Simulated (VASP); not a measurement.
# Ba2MgH6 (P-62m) in VASP: notebook, part 2 of 2

VASP 6.6.1. Earlier steps stand in the parts before.

### Step 4. Single point, r2SCAN+rVV10

This run uses another cell than the first one, of 13.88 Å³/atom.

Contents of POSCAR:

```
Ba2MgH6
1.0
    6.3411187926      0.0000000000      0.0000000000
   -3.1705593963      5.4915699628      0.0000000000
    0.0000000000      0.0000000000      3.5865592293
Ba Mg H
2 1 6
Direct
    0.3333333333      0.6666666667      0.5000000000
    0.6666666667      0.3333333333      0.5000000000
    0.0000000000      0.0000000000      0.0000000000
    0.0000000000      0.6305626792      0.0000000000
    0.0000000000      0.2244133015      0.5000000000
    0.3694373208      0.3694373208      0.0000000000
    0.2244133015      0.0000000000      0.5000000000
    0.7755866985      0.7755866985      0.5000000000
    0.6305626792      0.0000000000      0.0000000000
```

Contents of INCAR.step1:

```
PREC     = Accurate       # precision mode
ENCUT    = 520            # plane-wave cutoff, eV
ISMEAR   = -1             # smearing method
SIGMA    = 0.03           # smearing width, eV
LREAL    = False          # projectors in reciprocal space
LASPH    = True           # aspherical terms in the spheres
NELM     = 100            # most SCF steps
NBANDS   = 24             # bands
GGA      = PE             # functional
ALGO     = Normal         # electronic algorithm
EDIFF    = 1E-4           # SCF threshold, eV
LWAVE    = True           # write WAVECAR
LCHARG   = False          # write CHGCAR
```

Contents of INCAR.step2:

```
PREC     = Accurate       # precision mode
ENCUT    = 520            # plane-wave cutoff, eV
EDIFF    = 1E-6           # SCF threshold, eV
ISMEAR   = -1             # smearing method
SIGMA    = 0.03           # smearing width, eV
LREAL    = False          # projectors in reciprocal space
LASPH    = True           # aspherical terms in the spheres
NELM     = 100            # most SCF steps
ALGO     = Normal         # electronic algorithm
ISIF     = 2              # what is computed and relaxed
LWAVE    = False          # write WAVECAR
LCHARG   = False          # write CHGCAR
METAGGA  = R2SCAN         # meta-GGA
LMIXTAU  = True         
LUSE_VDW = True         
IVDW_NL  = 2            
BPARAM   = 11.95        
CPARAM   = 0.0093       
NBANDS   = 24             # bands
ISTART   = 1
```

Contents of KPOINTS:

```
Automatic mesh
0
Gamma
  6 6 6
```

Potentials or basis: VASP PAW PBE potentials, release 64 (Ba_sv, Mg, H).

Run with:

```sh
$ cat potpaw_PBE.64/Ba_sv/POTCAR potpaw_PBE.64/Mg/POTCAR potpaw_PBE.64/H/POTCAR > POTCAR
$ cp INCAR.step1 INCAR
$ mpirun -np 1 vasp_std > vasp.out
$ cp INCAR.step2 INCAR
$ mpirun -np 1 vasp_std > vasp.out
```

OUTCAR:

```text
PREC = Accurate
   ENCUT = 520
   EDIFF = 1E-6
   ISMEAR = -1
   LREAL = False
   LASPH = True
   NELM = 100
   ISIF = 2
   METAGGA = R2SCAN
   IVDW_NL = 2
   BPARAM = 11.95
   ISTART = 1

 ion  position               nearest neighbor table
   1  0.333  0.667  0.500-   7 2.53   5 2.53   8 2.53   4 2.69   4 2.69   9 2.69   9 2.69   6 2.69
                             6 2.69   2 3.66   2 3.66   2 3.66   3 4.08   3 4.08   3 4.08   3 4.08
   2  0.667  0.333  0.500-   5 2.53   7 2.53   8 2.53   9 2.69   9 2.69   4 2.69   4 2.69   6 2.69
                             6 2.69   1 3.66   1 3.66   1 3.66   3 4.08   3 4.08   3 4.08   3 4.08
   3  0.000  0.000  0.000-   1 4.08   2 4.08   1 4.08   2 4.08   1 4.08   1 4.08   2 4.08   2 4.08
                             2 4.08   2 4.08   1 4.08   1 4.08
   4  0.000  0.631  0.000-   1 2.69   1 2.69   2 2.69   2 2.69
   5  0.000  0.224  0.500-   2 2.53   1 2.53
   6  0.369  0.369  0.000-   1 2.69   1 2.69   2 2.69   2 2.69
   7  0.224  0.000  0.500-   1 2.53   2 2.53
   8  0.776  0.776  0.500-   2 2.53   1 2.53
   9  0.631  0.000  0.000-   2 2.69   2 2.69   1 2.69   1 2.69

  LATTYP: Found a hexagonal cell.
 ALAT       =     6.3411187926
 C/A-ratio  =     0.5656035388

  Lattice vectors:

 A1 = (   6.3411187926,   0.0000000000,   0.0000000000)
 A2 = (  -3.1705593963,   5.4915699628,   0.0000000000)
 A3 = (   0.0000000000,   0.0000000000,   3.5865592293)

Analysis of symmetry for initial positions (statically):
=====================================================================
 Subroutine PRICEL returns:
 Original cell was already a primitive cell.

 Routine SETGRP: Setting up the symmetry group for a
 hexagonal supercell.

 Subroutine GETGRP returns: Found 12 space group operations
 (whereof 12 operations were pure point group operations)
 out of a pool of 24 trial point group operations.

The static configuration has the point symmetry D_3h.

Analysis of symmetry for dynamics (positions and initial velocities):
[... 148 lines left out ...]
  Thomas-Fermi vector in A             =   2.126478
   LORBIT       =      0    0 simple, 1 ext, 2 COOP (PROOUT), +10 PAW based schemes
   METAGGA = R2SCAN    functional components
   LHFCALC =     F    Hartree Fock is set to
   AEXX    =    0.0000 exact exchange contribution
   IVDW_NL    =     2    kernel type
   BPARAM     =11.9500
   IVDW    =     0    specifies the selected vdW correction
   LEPSILON=     F    determine dielectric tensor
   LRPA    =     F    only Hartree local field effects (RPA)
 non-spin polarized calculation
  energy-cutoff  :      520.00
  volume of cell :      124.89
 maximum number of plane-waves:      3391
 NGX is ok and might be reduce to    48
   NGX = 23   NGY = 23   NGZ = 13

 number of electron      27.9999999 magnetization

 Free energy of the ion-electron system (eV)
  ---------------------------------------------------
  ext. energy  EPLUGINS =         0.00000000
  ---------------------------------------------------
  free energy    TOTEN  =       -80.15918742 eV

  energy without entropy =      -80.15918742  energy(sigma->0) =      -80.15918742

 E-fermi :   1.3735     XC(G=0):  -9.3620

 val. band max:        0.6752957997   @ k =   0.0000   0.0000   0.0000
 cond. band min:       2.9824037246   @ k =   0.0000   0.0000   0.5000
 fundamental gap:      2.3071079250
 Fermi energy:         1.3734922353

 k-point     1 :       0.0000    0.0000    0.0000
  band No.  band energies     occupation
      1     -26.5906      2.00000
      2     -26.3614      2.00000
      3     -11.9023      2.00000
      4     -11.9023      2.00000
      5     -10.9905      2.00000
      6     -10.9905      2.00000
[... 637 lines left out ...]
     23       7.9130      0.00000
     24       8.9965      0.00000

 [... further k-points ...]
[... 5 lines left out ...]
  --------------------------------------------------------------------------------------
  -------------------------------------------------------------------------------------
  Total        0.5973662      0.5973662      0.5508162     -0.0000000     -0.0000000     -0.0000000
  in kB        7.6632111      7.6632111      7.0660529     -0.0000000     -0.0000000     -0.0000000
  external PRESSURE =       7.4641583 kB  Pullay stress =       0.0000000 kB

 VOLUME and BASIS-vectors are now :
 -----------------------------------------------------------------------------
  energy-cutoff  :      520.00
  volume of cell :      124.89
      direct lattice vectors                 reciprocal lattice vectors
     6.341118793  0.000000000  0.000000000     0.157700878  0.091048644  0.000000000
    -3.170559396  5.491569963  0.000000000     0.000000000  0.182097289  0.000000000
     0.000000000  0.000000000  3.586559229     0.000000000  0.000000000  0.278818761

 POSITION                                       TOTAL-FORCE (eV/Angst)
 -----------------------------------------------------------------------------------
     -0.00000      3.66105      1.79328        -0.000000     -0.000000      0.000000
      3.17056      1.83052      1.79328        -0.000000     -0.000000      0.000000
      0.00000      0.00000      0.00000        -0.000000      0.000000      0.000000
     -1.99924      3.46278      0.00000        -0.009895      0.017138     -0.000000
     -0.71152      1.23238      1.79328         0.025350     -0.043907      0.000000
      1.17132      2.02879      0.00000        -0.009895     -0.017138      0.000000
      1.42303      0.00000      1.79328        -0.050700      0.000000      0.000000
      2.45904      4.25919      1.79328         0.025350      0.043907      0.000000
      3.99847      0.00000      0.00000         0.019790      0.000000     -0.000000
 -----------------------------------------------------------------------------------
    total drift:                               -0.000004     -0.000007      0.000000

  FREE ENERGIE OF THE ION-ELECTRON SYSTEM (eV)
  ---------------------------------------------------
  free  energy   TOTEN  =       -80.1591874185 eV

  energy  without entropy=      -80.1591874185  energy(sigma->0) =      -80.15918742
```

It took 3.3 min on 1 thread of Intel Xeon 6975P-C (Granite Rapids), shared host; peak memory 0.54 GiB.

Results:

| Item | Value |
| --- | --- |
| Free energy | -80.1592 eV |
| Pressure | 0.7 GPa |
| Largest force | 0.051 eV/Å |
| Band gap on the k mesh | 2.31 eV (least direct gap 2.80 eV) |

Forces in eV/Å, atoms in the order of the input:
```
Ba   0.000  0.000  0.000
Ba   0.000  0.000  0.000
Mg   0.000  0.000  0.000
H   -0.010  0.017  0.000
H    0.025 -0.044  0.000
H   -0.010 -0.017  0.000
H   -0.051  0.000  0.000
H    0.025  0.044  0.000
H    0.020  0.000  0.000
```

Caveat: the PAW data sets were made with another functional, which shifts forces and pressure a little; spin-orbit coupling is left out, which moves the levels of the heavy elements. A k mesh can miss the band edges.

### Step 5. Overview

| task | level | cell | cutoff (eV) | gap on the mesh (eV) | pressure (GPa) | largest force (eV/Å) |
| --- | --- | --- | --- | --- | --- | --- |
| single point | PBEsol | a = 6.261, b = 6.261, c = 3.575 Å, angles 90.0, 90.0, 120.0°, 9 atoms, atomic positions A | 520 | 1.69 | 0.7 | 0.05 |
| relaxation of cell and atoms | PBEsol | relaxed from a = 6.478, b = 6.478, c = 3.536 Å, angles 90.0, 90.0, 120.0°, 9 atoms, atomic positions B | 600 | 1.72 | -0.1 | - |
| single point | r2SCAN+rVV10 | a = 6.341, b = 6.341, c = 3.587 Å, angles 90.0, 90.0, 120.0°, 9 atoms, atomic positions C | 520 | 2.31 | 0.7 | 0.05 |

Alike in all rows: potentials or basis VASP PAW PBE potentials, release 64 (Ba_sv, Mg, H); no spin polarisation; k mesh 6 × 6 × 6; smearing fermi-dirac 0.03 eV.

Caveats: the PAW data sets were made with another functional, which shifts forces and pressure a little; spin-orbit coupling is left out, which moves the levels of the heavy elements.

Total energies depend on the potentials used, so only differences within one code and one set of settings carry meaning.
